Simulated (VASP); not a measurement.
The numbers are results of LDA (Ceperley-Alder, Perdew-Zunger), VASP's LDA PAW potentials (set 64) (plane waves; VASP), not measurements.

The input files of a VASP run:

INCAR:
```
# general
SYSTEM=P
PREC  =Accurate
ENCUT =210   # plane-wave cut-off (eV)
LREAL =Auto   # projection in real space or not
LASPH =.TRUE.   # aspherical one-centre terms

# electronic loop
EDIFF =1E-04
NELM  =100   # most electronic steps
ALGO  =Normal   # blocked Davidson

# smearing
ISMEAR=0   # Gaussian
SIGMA =0.136   # width (eV)

# ions
ISIF  =2

# output
LWAVE =.FALSE.
LCHARG=.FALSE.
```

### POSCAR
```
P
5.6129240
  1.0000000000   0.0000000000   0.0000000000
  0.0000000000   1.9473058962   0.0000000000
  0.0000000000   0.0000000000   3.2915998863
P
16
direct
  0.7747580000   0.5983550000   0.4505920000
  0.0606290000   0.9036210000   0.4042210000
  0.4491550000   0.9035160000   0.3803520000
  0.3881600000   0.5980170000   0.4765480000
  0.9485040000   0.0950830000   0.3783460000
  0.8889530000   0.4073780000   0.4777590000
  0.2760900000   0.4008460000   0.4503360000
  0.5562090000   0.0939460000   0.4053740000
  0.4232960000   0.5950300000   0.5961480000
  0.7140810000   0.9019560000   0.5474140000
  0.0999170000   0.9065670000   0.5238110000
  0.0520840000   0.5958890000   0.6203370000
  0.6045960000   0.0940550000   0.5212110000
  0.5444340000   0.4033260000   0.6223320000
  0.9339160000   0.4092420000   0.5965900000
  0.2233840000   0.0931720000   0.5486290000
```

### KPOINTS
```
K-points
0
gamma
8 8 1
0 0 0
```

POTCAR, in this order: P (LDA.64 set). Program: vasp_std.

The run wrote:

OSZICAR:
```
       N       E                     dE             d eps       ncg     rms          rms(c)
DAV:   1     0.357613324599E+03    0.35761E+03   -0.17375E+04  3812   0.583E+02
DAV:   2    -0.367257849099E+02   -0.39434E+03   -0.38660E+03  4606   0.169E+02
DAV:   3    -0.857344099967E+02   -0.49009E+02   -0.47992E+02  3945   0.651E+01
DAV:   4    -0.872856555635E+02   -0.15512E+01   -0.15384E+01  4608   0.129E+01
DAV:   5    -0.873415253294E+02   -0.55870E-01   -0.55814E-01  5048   0.210E+00    0.240E+01
DAV:   6    -0.865491818861E+02    0.79234E+00   -0.80733E-01  3944   0.305E+00    0.137E+01
DAV:   7    -0.864255906977E+02    0.12359E+00   -0.12160E+00  4184   0.440E+00    0.297E+00
DAV:   8    -0.862465213576E+02    0.17907E+00   -0.37544E-01  4424   0.324E+00    0.910E-01
DAV:   9    -0.862432924067E+02    0.32290E-02   -0.80909E-02  4000   0.105E+00    0.635E-01
DAV:  10    -0.862415485491E+02    0.17439E-02   -0.12195E-02  4384   0.429E-01    0.503E-01
DAV:  11    -0.862412780015E+02    0.27055E-03   -0.47595E-03  4008   0.234E-01    0.280E-01
DAV:  12    -0.862419396518E+02   -0.66165E-03   -0.20740E-03  4328   0.167E-01    0.970E-02
DAV:  13    -0.862423815548E+02   -0.44190E-03   -0.44046E-04  3608   0.833E-02    0.703E-02
DAV:  14    -0.862427597635E+02   -0.37821E-03   -0.98192E-05  2584   0.461E-02    0.480E-02
DAV:  15    -0.862436448100E+02   -0.88505E-03   -0.29562E-04  3072   0.483E-02    0.242E-02
DAV:  16    -0.862443507011E+02   -0.70589E-03   -0.20587E-04  2896   0.408E-02    0.307E-02
DAV:  17    -0.862446956780E+02   -0.34498E-03   -0.47807E-05  2536   0.220E-02    0.129E-02
DAV:  18    -0.862450124052E+02   -0.31673E-03   -0.63488E-05  2520   0.191E-02    0.141E-02
DAV:  19    -0.862450944356E+02   -0.82030E-04   -0.14812E-05  2368   0.104E-02
   1 F= -.86245094E+02 E0= -.86222135E+02  d E =-.459184E-01
```

**OUTCAR**
```
------------------------ aborting loop because EDIFF is reached ----------------------------------------
  FORCE on cell =-STRESS in cart. coord.  units (eV):
  Direction    XX          YY          ZZ          XY          YZ          ZX
  --------------------------------------------------------------------------------------
  Total      -27.5730495    -15.8131211      1.5981913      0.0010401      0.2369539     -3.2812009
  in kB      -38.9750499    -22.3521590      2.2590750      0.0014702      0.3349390     -4.6380423
  external PRESSURE =     -19.6893780 kB  Pullay stress =       0.0000000 kB
  volume of cell :     1133.47
      direct lattice vectors                 reciprocal lattice vectors
     5.612924000  0.000000000  0.000000000     0.178160260  0.000000000  0.000000000
     0.000000000 10.930080000  0.000000000     0.000000000  0.091490639  0.000000000
     0.000000000  0.000000000 18.475500000     0.000000000  0.000000000  0.054125734
 POSITION                                       TOTAL-FORCE (eV/Angst)
 -----------------------------------------------------------------------------------
      4.34866      6.54007      8.32491        -0.424524     -0.132106      0.389696
      0.34031      9.87665      7.46819         0.899782      0.419058     -1.074101
      2.52107      9.87550      7.02719        -0.408119      0.105288      0.372266
      2.17871      6.53637      8.80446         0.896375     -0.643539     -1.226264
      5.32388      1.03926      6.99013        -0.511689     -0.335957      0.496561
      4.98963      4.45267      8.82684         0.957797      0.264575     -1.146962
      1.54967      4.38128      8.32018        -0.444359      0.613026      0.604856
      3.12196      1.02684      7.48949         1.067451     -0.211884     -1.682786
      2.37593      6.50373     11.01413        -0.108907     -0.618672      0.935103
      4.00808      9.85845     10.11375         0.445833      0.142395     -0.388780
      0.56083      9.90885      9.67767        -0.844991     -0.054113      0.987081
      0.29234      6.51311     11.46104        -0.315353      0.159425     -0.163835
      3.39355      1.02803      9.62963        -0.741661     -0.338547      1.621131
      3.05587      4.40839     11.49789         0.511087      0.460848     -0.514351
      5.24200      4.47305     11.02230        -1.105593     -0.082810      1.040979
      1.25384      1.01838     10.13620         0.126872      0.253014     -0.250593
 -----------------------------------------------------------------------------------
    total drift:                                0.001325      0.001377     -0.000571
  FREE ENERGIE OF THE ION-ELECTRON SYSTEM (eV)
  ---------------------------------------------------
  free  energy   TOTEN  =       -86.2450944356 eV

  energy  without entropy=      -86.1991760445  energy(sigma->0) =      -86.22213524
```
(Selected blocks of OUTCAR.)

OUTCAR:
```
 val. band max:       -2.5899306277   @ k =   0.0000   0.5000   0.0000

 cond. band min:      -2.4647715256   @ k =   0.0000   0.2500   0.0000


 Fermi energy:        -2.5070464494

 k-point     1 :       0.0000    0.0000    0.0000
  band No.  band energies     occupation
      1     -16.6010      2.00000
      2     -16.4558      2.00000
      3     -14.6950      2.00000
      4     -14.6474      2.00000
      5     -14.5275      2.00000
      6     -14.3446      2.00000
      7     -12.4835      2.00000
      8     -12.4627      2.00000
      9     -12.3383      2.00000
     10     -12.1948      2.00000
     11     -11.3564      2.00000
     12     -11.3149      2.00000
     13     -10.1611      2.00000
     14     -10.0859      2.00000
     15      -7.6858      2.00000
     16      -7.5605      2.00000
     17      -7.3690      2.00000
     18      -7.2387      2.00000
     19      -7.1421      2.00000
     20      -7.0125      2.00000
     21      -6.8486      2.00000
     22      -6.7662      2.00000
     23      -6.6590      2.00000
     24      -6.5777      2.00000
     25      -6.0857      2.00000
     26      -6.0254      2.00000
     27      -5.9809      2.00000
     28      -5.6466      2.00000
     29      -4.6271      2.00000
     30      -4.3960      2.00000
     31      -4.0521      2.00000
     32      -3.9525      2.00000
     33      -3.8950      2.00000
     34      -3.4077      2.00000
     35      -3.0481      2.00000
     36      -3.0079      2.00000
     37      -2.9075      1.99997
     38      -2.8723      1.99985
     39      -2.8091      1.99832
     40      -2.7122      1.96711
     41      -2.4561      0.59621
     42      -2.1297      0.00009
     43      -1.9455      0.00000
     44      -1.8991      0.00000
     45      -0.7889      0.00000
     46      -0.2442      0.00000
     47       0.4395      0.00000
     48       0.7036      0.00000
     49       0.9905      0.00000

 k-point     2 :       0.1250    0.0000    0.0000
...
```

At this cut-off the stress carries a Pulay error, which pulls relaxed volumes low. The cell holds a wide vacuum, so values per volume refer to the whole cell.

The cell is a thin slab cut across the puckered layers of black phosphorus, with vacuum along the third axis; it isn't phosphorene. The cut leaves atoms with only two neighbours, and the atoms are displaced and not relaxed, hence the large forces. The band edges are those on this k-mesh, and lie closer together than the smearing width.
